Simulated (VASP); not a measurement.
Method: vdW-DF-cx, VASP's PBE PAW potentials (set 64) (plane waves; VASP 6.6.1).

VASP input:

### POSCAR
```
TiN
1.0
  0.0000000000   2.1200000000   2.1200000000
  2.1200000000   0.0000000000   2.1200000000
  2.1200000000   2.1200000000   0.0000000000
Ti N
1 1
Cart
  0.0000000000   0.0000000000   0.0000000000
  2.1200000000   2.1200000000   2.1200000000
```

**INCAR**
```
AGGAC=0.0
ALGO=Normal
EDIFF=1E-6
EDIFFG=-0.01
ENCUT=520
GGA=CX
IBRION=2
ISIF=3
ISMEAR=1
LASPH=.True.
LCHARG=.False.
LMAXMIX=4
LREAL=.False.
LUSE_VDW=.True.
LWAVE=.False.
NELM=100
NSW=60
PREC=Accurate
SIGMA=0.1
SYSTEM=TiN
```

File KPOINTS:
```
Automatic mesh
0
Gamma
13 13 13
0 0 0
```

POTCAR, in this order: Ti_sv N (PBE.64 set). Program: vasp_std.

Task: Predict the energy per atom (σ→0), volume per atom, band gap (on the k-mesh).

Result: 
| Quantity | Result |
|---|---|
| energy per atom (σ→0) | -8.011 eV/atom |
| band gap (on the k-mesh) | none (metal, semimetal or under 0.01 eV) |
| volume per atom | 9.38 Å³/atom |

**OSZICAR**
```
...
DAV:   4    -0.160196270678E+02   -0.57246E-03   -0.20883E-02  2132   0.166E+00    0.204E-01
DAV:   5    -0.160211324185E+02   -0.15054E-02   -0.27976E-03  3092   0.518E-01    0.138E-01
DAV:   6    -0.160214253662E+02   -0.29295E-03   -0.23428E-04  2240   0.127E-01    0.127E-01
DAV:   7    -0.160223400962E+02   -0.91473E-03   -0.15310E-03  2624   0.332E-01    0.281E-02
DAV:   8    -0.160223567738E+02   -0.16678E-04   -0.33524E-04  2624   0.141E-01    0.236E-02
DAV:   9    -0.160223674573E+02   -0.10684E-04   -0.16955E-05  2664   0.328E-02    0.187E-02
DAV:  10    -0.160223676184E+02   -0.16105E-06   -0.81904E-06  2216   0.265E-02
   3 F= -.16022368E+02 E0= -.16022120E+02  d E =-.457307E-02
```

The compound is TiN in the rock salt structure. This run relaxes it. Symmetry was kept, so distortions that lower it aren't found. The electron count is odd and the run is not spin-polarised, which forces a metal.
